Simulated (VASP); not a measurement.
Calculation: PBEsol GGA, VASP's PBE PAW potentials (set 64) (plane waves; VASP).

A VASP calculation is set up with these files.

### INCAR
```
SYSTEM = SrTe
PREC = Accurate
ENCUT = 520
EDIFF = 1E-7
NELM = 100
ALGO = Normal
LREAL = .FALSE.
LASPH = .TRUE.
ISMEAR = 0
SIGMA = 0.05
GGA = PS
LMAXMIX = 4
LWAVE = .FALSE.
LCHARG = .FALSE.
ISIF = 2
```

**POSCAR**
```
SrTe
1
    0.0000000000     3.2404596564     3.2404596564
    3.2404596564     0.0000000000     3.2404596564
    3.2404596564     3.2404596564     0.0000000000
Sr Te
1 1
Direct
  0.0000000000   0.0000000000   0.0000000000
  0.5000000000   0.5000000000   0.5000000000
```

**KPOINTS**
```
Automatic mesh
0
Gamma
7 7 7
0 0 0
```

POTCAR, in this order: Sr_sv Te (PBE.64 set). Program: vasp_std.

Output

**OSZICAR**
```
       N       E                     dE             d eps       ncg     rms          rms(c)
DAV:   1     0.713473734892E+02    0.71347E+02   -0.71529E+03   480   0.117E+03
DAV:   2    -0.471746622481E+01   -0.76065E+02   -0.71259E+02   576   0.204E+02
DAV:   3    -0.875421335317E+01   -0.40367E+01   -0.40156E+01   732   0.430E+01
DAV:   4    -0.889964620292E+01   -0.14543E+00   -0.14512E+00   704   0.750E+00
DAV:   5    -0.890159055080E+01   -0.19443E-02   -0.19442E-02   676   0.886E-01    0.186E+01
DAV:   6    -0.881129910983E+01    0.90291E-01   -0.14524E-01   584   0.238E+00    0.111E+01
DAV:   7    -0.880308207427E+01    0.82170E-02   -0.16208E-01   636   0.291E+00    0.752E-01
DAV:   8    -0.880145599017E+01    0.16261E-02   -0.21307E-02   592   0.776E-01    0.264E-01
DAV:   9    -0.880159266911E+01   -0.13668E-03   -0.74595E-04   596   0.224E-01    0.885E-02
DAV:  10    -0.880164671053E+01   -0.54041E-04   -0.62941E-05   692   0.564E-02    0.201E-02
DAV:  11    -0.880165242696E+01   -0.57164E-05   -0.64724E-06   584   0.206E-02    0.141E-02
DAV:  12    -0.880165234195E+01    0.85009E-07   -0.39726E-07   740   0.390E-03
   1 F= -.88016523E+01 E0= -.88016523E+01  d E =-.565854E-20
```

OUTCAR:
```
------------------------ aborting loop because EDIFF is reached ----------------------------------------
  FORCE on cell =-STRESS in cart. coord.  units (eV):
  Direction    XX          YY          ZZ          XY          YZ          ZX
  --------------------------------------------------------------------------------------
  Total        1.0623233      1.0623233      1.0623233     -0.0000000      0.0000000      0.0000000
  in kB       25.0102163     25.0102163     25.0102163     -0.0000000      0.0000000      0.0000000
  external PRESSURE =      25.0102163 kB  Pullay stress =       0.0000000 kB
  volume of cell :       68.05
      direct lattice vectors                 reciprocal lattice vectors
     0.000000000  3.240459656  3.240459656    -0.154299097  0.154299097  0.154299097
     3.240459656  0.000000000  3.240459656     0.154299097 -0.154299097  0.154299097
     3.240459656  3.240459656  0.000000000     0.154299097  0.154299097 -0.154299097
 POSITION                                       TOTAL-FORCE (eV/Angst)
 -----------------------------------------------------------------------------------
      0.00000      0.00000      0.00000        -0.000000     -0.000000     -0.000000
      3.24046      3.24046      3.24046         0.000000      0.000000      0.000000
 -----------------------------------------------------------------------------------
    total drift:                                0.000000      0.000000      0.000000
  FREE ENERGIE OF THE ION-ELECTRON SYSTEM (eV)
  ---------------------------------------------------
  free  energy   TOTEN  =        -8.8016523420 eV

  energy  without entropy=       -8.8016523420  energy(sigma->0) =       -8.80165234
```
(Selected blocks of OUTCAR.)

The compound is SrTe in the rock salt structure. This cell is one point of a volume scan, at 0.94 of the reference volume.
